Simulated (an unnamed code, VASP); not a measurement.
# C ((12,0) C nanotube) in two plane-wave programs, part 2 of 2

Aim: how closely do two programs agree when they are given the same cell, functional and k mesh? Of the first pair: The structure shown is the start of the unnamed-code relaxation below; VASP solves that cell, so the two are compared at the walk's first step.

VASP 6.6.1 and the unnamed code.

So far. Step 4 (Comparison): The forces differ by 11 meV/Å r.m.s., which is 10.2 % of the r.m.s. force of 0.108 eV/Å (both taken over all components). Step 5 (unnamed code: relaxation, PBE): This is the run of step 2 again, met here at its other cell.

## Step 6: VASP: single point, PBE, relaxed atoms in a fixed cell, pair 2

Level of this step: PBE; plane waves and PAW (C) (VASP).

The same cell, functional, mesh and smearing now go to VASP, with its own data sets.

INCAR reads:

```
SYSTEM = C
PREC = Accurate
ENCUT = 600
EDIFF = 1E-06
NELM = 120
ISMEAR = -1
SIGMA = 0.05
LREAL = Auto
ALGO = Normal
GGA = PE
NBANDS = 136
LORBIT = 11
LWAVE = .FALSE.
LCHARG = .FALSE.
ISIF = 2
LASPH = .TRUE.
GGA_COMPAT = .FALSE.
EFERMI = MIDGAP
KPAR = 8
```

POSCAR reads:

```
C
1.0
   16.1950000000      0.0000000000      0.0000000000
    0.0000000000     16.1950000000      0.0000000000
    0.0000000000      0.0000000000      4.5278226129
C
48
Direct
    0.2097726523      0.4999890207      0.0007736384
    0.2486573546      0.6450946697      0.0007710462
    0.2486573546      0.3548833717      0.0007710462
    0.3548833717      0.7513206868      0.0007710462
    0.3548833717      0.2486573546      0.0007710462
    0.4999890207      0.7902053891      0.0007736384
    0.4999890207      0.2097726523      0.0007736384
    0.6450946697      0.7513206868      0.0007710462
    0.6450946697      0.2486573546      0.0007710462
    0.7513206868      0.6450946697      0.0007710462
    0.7513206868      0.3548833717      0.0007710462
    0.7902053891      0.4999890207      0.0007736384
    0.2097726523      0.4999890207      0.3325596949
    0.2486573546      0.6450946697      0.3325622871
    0.2486573546      0.3548833717      0.3325622871
    0.3548833717      0.7513206868      0.3325622871
    0.3548833717      0.2486573546      0.3325622871
    0.4999890207      0.7902053891      0.3325596949
    0.4999890207      0.2097726523      0.3325596949
    0.6450946697      0.7513206868      0.3325622871
    0.6450946697      0.2486573546      0.3325622871
    0.7513206868      0.6450946697      0.3325622871
    0.7513206868      0.3548833717      0.3325622871
    0.7902053891      0.4999890207      0.3325596949
    0.2196614080      0.5751023800      0.5007706312
    0.2196614080      0.4248756613      0.5007706312
    0.2947797471      0.7051982942      0.5007728824
    0.2947797471      0.2947797471      0.5007728824
    0.4248756613      0.7803166334      0.5007706312
    0.4248756613      0.2196614080      0.5007706312
    0.5751023800      0.7803166334      0.5007706312
    0.5751023800      0.2196614080      0.5007706312
    0.7051982942      0.7051982942      0.5007728824
    0.7051982942      0.2947797471      0.5007728824
    0.7803166334      0.5751023800      0.5007706312
    0.7803166334      0.4248756613      0.5007706312
    0.2196614080      0.5751023800      0.8325627021
    0.2196614080      0.4248756613      0.8325627021
    0.2947797471      0.7051982942      0.8325604509
    0.2947797471      0.2947797471      0.8325604509
    0.4248756613      0.7803166334      0.8325627021
    0.4248756613      0.2196614080      0.8325627021
    0.5751023800      0.7803166334      0.8325627021
    0.5751023800      0.2196614080      0.8325627021
    0.7051982942      0.7051982942      0.8325604509
    0.7051982942      0.2947797471      0.8325604509
    0.7803166334      0.5751023800      0.8325627021
    0.7803166334      0.4248756613      0.8325627021
```

KPOINTS reads:

```
Automatic mesh
0
Gamma
1 1 14
0 0 0
```

The projector-augmented-wave data sets are C (PBE family, release 64).

Run with:

```bash
mpirun -np 8 vasp_std
```

Numbers of over 12 decimals in the logs are rounded to 6 here.

The log of the run:

```text
[banner, memory and clock lines left out]
running    8 mpi-ranks, on    1 nodes
[...]
[... a notice as in an earlier step ...]

 LDA part: xc-table for (Slater+PW92), standard interpolation
 POSCAR, INCAR and KPOINTS ok, starting setup
[...]
entering main loop
       N       E                     dE             d eps       ncg     rms          rms(c)
DAV:   1     0.151025587572E+04    0.15103E+04   -0.85384E+04  2176   0.129E+03
DAV:   2    -0.216700399156E+03   -0.17270E+04   -0.16392E+04  3120   0.284E+02
DAV:   3    -0.450463411192E+03   -0.23376E+03   -0.23184E+03  2680   0.105E+02
DAV:   4    -0.458063645550E+03   -0.76002E+01   -0.75672E+01  2848   0.223E+01
[...]
DAV:  19    -0.434472033766E+03   -0.13138E-04   -0.18700E-06  1928   0.197E-03    0.709E-04
DAV:  20    -0.434472035175E+03   -0.14087E-05   -0.19738E-07  1680   0.886E-04    0.344E-04
DAV:  21    -0.434472035766E+03   -0.59064E-06   -0.50130E-08  1632   0.466E-04
   1 F= -.43447204E+03 E0= -.43447193E+03  d E =-.217165E-03
```

OUTCAR, selected parts (step 6):

```text
  Total       -2.0355697     -2.0355697   -145.3573289      0.0000000     -0.0000000     -0.0000000
  in kB       -2.7462828     -2.7462828   -196.1084050      0.0000000     -0.0000000     -0.0000000
  external PRESSURE =     -67.2003235 kB  Pullay stress =       0.0000000 kB

 POSITION                                       TOTAL-FORCE (eV/Angst)
 -----------------------------------------------------------------------------------
      3.39727      8.09732      0.00350         0.007383      0.000000      0.036711
      4.02701     10.44731      0.00349         0.007002     -0.004077      0.037901
      4.02701      5.74734      0.00349         0.007002      0.004077      0.037901
      5.74734     12.16764      0.00349         0.004077     -0.007002      0.037901
      5.74734      4.02701      0.00349         0.004077      0.007002      0.037901
      8.09732     12.79738      0.00350        -0.000000     -0.007383      0.036711
      8.09732      3.39727      0.00350        -0.000000      0.007383      0.036711
     10.44731     12.16764      0.00349        -0.004077     -0.007002      0.037901
     10.44731      4.02701      0.00349        -0.004077      0.007002      0.037901
     12.16764     10.44731      0.00349        -0.007002     -0.004077      0.037901
     12.16764      5.74734      0.00349        -0.007002      0.004077      0.037901
     12.79738      8.09732      0.00350        -0.007383      0.000000      0.036711
      3.39727      8.09732      1.50577         0.007383      0.000000     -0.036711
      4.02701     10.44731      1.50578         0.007002     -0.004077     -0.037901
[...]
-----------------------------------------------------------------------------------
    total drift:                                0.000006      0.000006      0.000000

  FREE ENERGIE OF THE ION-ELECTRON SYSTEM (eV)
  ---------------------------------------------------
  free  energy   TOTEN  =      -434.4720357655 eV

  energy  without entropy=     -434.4718186006  energy(sigma->0) =     -434.47192718

[... 1 part as in an earlier step ...]

[... 2 further parts left out ...]
[key lines of the parts left out:]
E-fermi :  -1.1318
```

## Step 7: Differences

What differs besides the data sets and the points named for the pairs above, as far as they apply: the cutoff is 420 eV in the unnamed code and 600 eV in VASP (PREC = Accurate, projectors in real space). Total energies have different zeros and are not compared.

Compared:

| quantity | unnamed code | VASP | difference |
| --- | --- | --- | --- |
| pressure (GPa) | -6.72 | -6.72 | 0.00 |
| gap on the k mesh (eV) | 0.693 | 0.695 | -0.002 |

Forces on 9 of the 48 atoms, those with the largest forces and the largest differences (eV/Å; atoms numbered as in POSCAR):

| atom | unnamed code x, y, z | VASP x, y, z |
| --- | --- | --- |
| C25 | 0.017, -0.005, 0.020 | 0.007, -0.003, 0.038 |
| C26 | 0.017, 0.005, 0.020 | 0.007, 0.003, 0.038 |
| C29 | 0.005, -0.017, 0.020 | 0.003, -0.007, 0.038 |
| C30 | 0.005, 0.017, 0.020 | 0.003, 0.007, 0.038 |
| C31 | -0.005, -0.017, 0.020 | -0.003, -0.007, 0.038 |
| C32 | -0.005, 0.017, 0.020 | -0.003, 0.007, 0.038 |
| C35 | -0.017, -0.005, 0.020 | -0.007, -0.003, 0.038 |
| C36 | -0.017, 0.005, 0.020 | -0.007, 0.003, 0.038 |
| C47 | -0.017, -0.005, -0.020 | -0.007, -0.003, -0.038 |

The forces differ by 12 meV/Å r.m.s., which is 53.6 % of the r.m.s. force of 0.022 eV/Å (both taken over all components). A gap on the mesh is an upper bound, since the band edges may lie between its points.

## Step 8: unnamed code: relaxation, PBE

The two programs are compared at the cell with which this relaxation starts, whose forces are those of its first step. The cell compared in this pair holds 1086.72 Å³, against 1187.55 Å³ for the pair before.

The structure compared here is the start of the unnamed-code relaxation; VASP solves that cell, so the two are compared at the walk's first step.

input.yaml reads:

```yaml
crystal:
  lattice:
    - [16.195, 0.0, 0.0]
    - [0.0, 16.195, 0.0]
    - [0.0, 0.0, 4.1433848439]
  atoms:
    - { symbol: C, position: [0.20744307, 0.499989021, 0.000250557] }
    - { symbol: C, position: [0.246644166, 0.646256651, 0.000247764] }
    - { symbol: C, position: [0.246644166, 0.35372139, 0.000247764] }
    - { symbol: C, position: [0.35372139, 0.753333875, 0.000247764] }
    - { symbol: C, position: [0.35372139, 0.246644166, 0.000247764] }
    - { symbol: C, position: [0.499989021, 0.792534972, 0.000250557] }
    - { symbol: C, position: [0.499989021, 0.20744307, 0.000250557] }
    - { symbol: C, position: [0.646256651, 0.753333875, 0.000247764] }
    - { symbol: C, position: [0.646256651, 0.246644166, 0.000247764] }
    - { symbol: C, position: [0.753333875, 0.646256651, 0.000247764] }
    - { symbol: C, position: [0.753333875, 0.35372139, 0.000247764] }
    - { symbol: C, position: [0.792534972, 0.499989021, 0.000250557] }
    - { symbol: C, position: [0.20744307, 0.499989021, 0.333082777] }
    - { symbol: C, position: [0.246644166, 0.646256651, 0.333085569] }
    - { symbol: C, position: [0.246644166, 0.35372139, 0.333085569] }
    - { symbol: C, position: [0.35372139, 0.753333875, 0.333085569] }
    - { symbol: C, position: [0.35372139, 0.246644166, 0.333085569] }
    - { symbol: C, position: [0.499989021, 0.792534972, 0.333082777] }
    - { symbol: C, position: [0.499989021, 0.20744307, 0.333082777] }
    - { symbol: C, position: [0.646256651, 0.753333875, 0.333085569] }
    - { symbol: C, position: [0.646256651, 0.246644166, 0.333085569] }
    - { symbol: C, position: [0.753333875, 0.646256651, 0.333085569] }
    - { symbol: C, position: [0.753333875, 0.35372139, 0.333085569] }
    - { symbol: C, position: [0.792534972, 0.499989021, 0.333082777] }
    - { symbol: C, position: [0.217415673, 0.575703916, 0.500247797] }
    - { symbol: C, position: [0.217415673, 0.424274125, 0.500247797] }
    - { symbol: C, position: [0.293134494, 0.706843547, 0.50025045] }
    - { symbol: C, position: [0.293134494, 0.293134494, 0.50025045] }
    - { symbol: C, position: [0.424274125, 0.782562369, 0.500247797] }
    - { symbol: C, position: [0.424274125, 0.217415673, 0.500247797] }
    - { symbol: C, position: [0.575703916, 0.782562369, 0.500247797] }
    - { symbol: C, position: [0.575703916, 0.217415673, 0.500247797] }
    - { symbol: C, position: [0.706843547, 0.706843547, 0.50025045] }
    - { symbol: C, position: [0.706843547, 0.293134494, 0.50025045] }
    - { symbol: C, position: [0.782562369, 0.575703916, 0.500247797] }
    - { symbol: C, position: [0.782562369, 0.424274125, 0.500247797] }
    - { symbol: C, position: [0.217415673, 0.575703916, 0.833085536] }
    - { symbol: C, position: [0.217415673, 0.424274125, 0.833085536] }
    - { symbol: C, position: [0.293134494, 0.706843547, 0.833082883] }
    - { symbol: C, position: [0.293134494, 0.293134494, 0.833082883] }
    - { symbol: C, position: [0.424274125, 0.782562369, 0.833085536] }
    - { symbol: C, position: [0.424274125, 0.217415673, 0.833085536] }
    - { symbol: C, position: [0.575703916, 0.782562369, 0.833085536] }
    - { symbol: C, position: [0.575703916, 0.217415673, 0.833085536] }
    - { symbol: C, position: [0.706843547, 0.706843547, 0.833082883] }
    - { symbol: C, position: [0.706843547, 0.293134494, 0.833082883] }
    - { symbol: C, position: [0.782562369, 0.575703916, 0.833085536] }
    - { symbol: C, position: [0.782562369, 0.424274125, 0.833085536] }
kpoints:
  mp_grid: { grid: [1, 1, 15] }
  band_path: { path: ["Γ", Z], npoints: 50 }
scf:
  occupations: { method: fermi_dirac, width: 0.05 }
hamiltonian:
  xc: pbe
relax:
  max_steps: 40
  f_tol: 0.02
output:
  stress: true
```

Run with:

```bash
dft run input.yaml --threads 4 --pin off --max-ram 16384MiB --backend cpu --events-out ev --progress --plain --runs-dir out
```

The log of the run:

```text
[...]
Crystal: 48 atoms, lattice volume = 1086.719 Å³
Basis set: ecut = 420 eV, 21149 PW (Γ), exchange–correlation on 240×240×60 points (8 copies of the dense FFT grid, shifted against one another)
Bands: 144, of which v1, the nominal top of the filled ones, is band 96 counted from 1 (95 counted from 0)
Symmetry: 16 space group operations
[...]
k-points: 8 of 15
[...]
- { symbol: C, position: [0.244959, 0.352747, -0.000838283] }
    - { symbol: C, position: [0.352747, 0.755019, -0.000838283] }
    - { symbol: C, position: [0.352747, 0.244959, -0.000838283] }
    - { symbol: C, position: [0.499989, 0.794478, -0.000838012] }
    - { symbol: C, position: [0.499989, 0.205500, -0.000838012] }
    - { symbol: C, position: [0.647231, 0.755019, -0.000838283] }
[...]
- { symbol: C, position: [0.708219, 0.708219, 0.834169] }
    - { symbol: C, position: [0.708219, 0.291759, 0.834169] }
    - { symbol: C, position: [0.784441, 0.576208, 0.834170] }
    - { symbol: C, position: [0.784441, 0.423770, 0.834170] }
```

Elapsed: 3.9 min, on 4 threads of Arm Neoverse V1, shared host; peak memory 5.6 GiB.

## Step 9: VASP: single point, PBE, start cell, pair 3

The same cell, functional, mesh and smearing now go to VASP, with its own data sets.

Changes to INCAR since step 6:

```diff
@@ -2,3 +2,3 @@
 PREC = Accurate
-ENCUT = 600
+ENCUT = 520
 EDIFF = 1E-06
```

POSCAR reads:

```
C
1.0
   16.1950000000      0.0000000000      0.0000000000
    0.0000000000     16.1950000000      0.0000000000
    0.0000000000      0.0000000000      4.1433848439
C
48
Direct
    0.2074430689      0.4999890090      0.0002505198
    0.2466441494      0.6462566224      0.0002477443
    0.2466441494      0.3537213955      0.0002477443
    0.3537213955      0.7533338685      0.0002477443
    0.3537213955      0.2466441494      0.0002477443
    0.4999890090      0.7925349491      0.0002505198
    0.4999890090      0.2074430689      0.0002505198
    0.6462566224      0.7533338685      0.0002477443
    0.6462566224      0.2466441494      0.0002477443
    0.7533338685      0.6462566224      0.0002477443
    0.7533338685      0.3537213955      0.0002477443
    0.7925349491      0.4999890090      0.0002505198
    0.2074430689      0.4999890090      0.3330827456
    0.2466441494      0.6462566224      0.3330855211
    0.2466441494      0.3537213955      0.3330855211
    0.3537213955      0.7533338685      0.3330855211
    0.3537213955      0.2466441494      0.3330855211
    0.4999890090      0.7925349491      0.3330827456
    0.4999890090      0.2074430689      0.3330827456
    0.6462566224      0.7533338685      0.3330855211
    0.6462566224      0.2466441494      0.3330855211
    0.7533338685      0.6462566224      0.3330855211
    0.7533338685      0.3537213955      0.3330855211
    0.7925349491      0.4999890090      0.3330827456
    0.2174156530      0.5757039210      0.5002477442
    0.2174156530      0.4242740969      0.5002477442
    0.2931344860      0.7068435320      0.5002503992
    0.2931344860      0.2931344860      0.5002503992
    0.4242740969      0.7825623650      0.5002477442
    0.4242740969      0.2174156530      0.5002477442
    0.5757039210      0.7825623650      0.5002477442
    0.5757039210      0.2174156530      0.5002477442
    0.7068435320      0.7068435320      0.5002503992
    0.7068435320      0.2931344860      0.5002503992
    0.7825623650      0.5757039210      0.5002477442
    0.7825623650      0.4242740969      0.5002477442
    0.2174156530      0.5757039210      0.8330855212
    0.2174156530      0.4242740969      0.8330855212
    0.2931344860      0.7068435320      0.8330828662
    0.2931344860      0.2931344860      0.8330828662
    0.4242740969      0.7825623650      0.8330855212
    0.4242740969      0.2174156530      0.8330855212
    0.5757039210      0.7825623650      0.8330855212
    0.5757039210      0.2174156530      0.8330855212
    0.7068435320      0.7068435320      0.8330828662
    0.7068435320      0.2931344860      0.8330828662
    0.7825623650      0.5757039210      0.8330855212
    0.7825623650      0.4242740969      0.8330855212
```

KPOINTS reads:

```
Automatic mesh
0
Gamma
1 1 15
0 0 0
```

Run with:

```bash
mpirun -np 8 vasp_std
```

The log of the run:

```text
[... set-up lines as in an earlier step ...]
 entering main loop
       N       E                     dE             d eps       ncg     rms          rms(c)
DAV:   1     0.147154855346E+04    0.14715E+04   -0.82753E+04  2272   0.117E+03
DAV:   2    -0.255575019980E+03   -0.17271E+04   -0.16452E+04  3040   0.288E+02
DAV:   3    -0.465739917468E+03   -0.21016E+03   -0.20841E+03  2632   0.101E+02
DAV:   4    -0.471800369303E+03   -0.60605E+01   -0.60356E+01  2824   0.203E+01
[...]
DAV:  19    -0.437180812787E+03   -0.15841E-04   -0.22562E-06  1904   0.216E-03    0.804E-04
DAV:  20    -0.437180814350E+03   -0.15629E-05   -0.21353E-07  1576   0.972E-04    0.317E-04
DAV:  21    -0.437180815211E+03   -0.86138E-06   -0.77593E-08  1480   0.559E-04
   1 F= -.43718082E+03 E0= -.43718009E+03  d E =-.144821E-02
```

Parts of OUTCAR (step 9):

```text
  Total        8.7056395      8.7056395     91.4167765      0.0000000      0.0000000      0.0000000
  in kB       12.8349472     12.8349472    134.7780932      0.0000000      0.0000000      0.0000000
  external PRESSURE =      53.4826625 kB  Pullay stress =       0.0000000 kB

 POSITION                                       TOTAL-FORCE (eV/Angst)
 -----------------------------------------------------------------------------------
      3.35954      8.09732      0.00104        -0.079315      0.000000     -0.480658
      3.99440     10.46613      0.00103        -0.068920      0.039043     -0.472893
      3.99440      5.72852      0.00103        -0.068920     -0.039043     -0.472893
      5.72852     12.20024      0.00103        -0.039043      0.068920     -0.472893
      5.72852      3.99440      0.00103        -0.039043     -0.068920     -0.472893
      8.09732     12.83510      0.00104        -0.000000      0.079315     -0.480658
      8.09732      3.35954      0.00104        -0.000000     -0.079315     -0.480658
     10.46613     12.20024      0.00103         0.039043      0.068920     -0.472893
     10.46613      3.99440      0.00103         0.039043     -0.068920     -0.472893
     12.20024     10.46613      0.00103         0.068920      0.039043     -0.472893
     12.20024      5.72852      0.00103         0.068920     -0.039043     -0.472893
     12.83510      8.09732      0.00104         0.079315      0.000000     -0.480658
      3.35954      8.09732      1.38009        -0.079315      0.000000      0.480658
      3.99440     10.46613      1.38010        -0.068920      0.039043      0.472893
[...]
-----------------------------------------------------------------------------------
    total drift:                               -0.000011     -0.000011      0.000232

  FREE ENERGIE OF THE ION-ELECTRON SYSTEM (eV)
  ---------------------------------------------------
  free  energy   TOTEN  =      -437.1808152114 eV

  energy  without entropy=     -437.1793670056  energy(sigma->0) =     -437.18009111

[... 1 part as in an earlier step ...]

[... 2 further parts left out ...]
[key lines of the parts left out:]
E-fermi :  -0.6363
```

## Step 10: Side by side

Forces on 7 of the 48 atoms, those with the largest forces and the largest differences (eV/Å; atoms numbered as in POSCAR):

| atom | unnamed code x, y, z | VASP x, y, z |
| --- | --- | --- |
| C1 | -0.069, 0.000, -0.474 | -0.079, 0.000, -0.481 |
| C6 | 0.000, 0.069, -0.474 | 0.000, 0.079, -0.481 |
| C7 | 0.000, -0.069, -0.474 | 0.000, -0.079, -0.481 |
| C12 | 0.069, 0.000, -0.474 | 0.079, 0.000, -0.481 |
| C13 | -0.069, 0.000, 0.474 | -0.079, 0.000, 0.481 |
| C19 | 0.000, -0.069, 0.474 | 0.000, -0.079, 0.481 |
| C24 | 0.069, 0.000, 0.474 | 0.079, 0.000, 0.481 |

The forces differ by 5.9 meV/Å r.m.s., which is 2.1 % of the r.m.s. force of 0.278 eV/Å (both taken over all components).

## Step 11: Results

```yaml
r_m_s_force_difference_single_point_pbe_start_cell_pair_1: 11 meV/Å
difference_in_gap_on_the_k_mesh_single_point_pbe_relaxed_atoms_in_a_fixed_cell_pair_2: -0.0019 eV
r_m_s_force_difference_single_point_pbe_relaxed_atoms_in_a_fixed_cell_pair_2: 12 meV/Å
r_m_s_force_difference_single_point_pbe_start_cell_pair_3: 2.1 % of the r.m.s. force
```

In words: The r.m.s. force difference is 12 meV/Å (single point, PBE, relaxed atoms in a fixed cell, pair 2), at about the 12 meV/Å picked in this series as the mark of a large difference. 2 further pairs of this series are not shown here. Such differences can come from data sets, numerical settings and the points named under the comparisons, not from the functional's error against experiment.

[Lines on the potential files, build, host, timing and source positions are cut from VASP's logs without a mark.]

[Logs are printed without paths, hosts, clocks, repeated set-up lines and the standing remarks that a program may print on its own settings, such as how far it seeks lower states.]

[Hosts, paths, dates, database ids (printed as entryN), source tags and the programs' standing remarks are cut or masked in the printed files.]

[VASP runs that did not converge can be left out without a line of their own.]
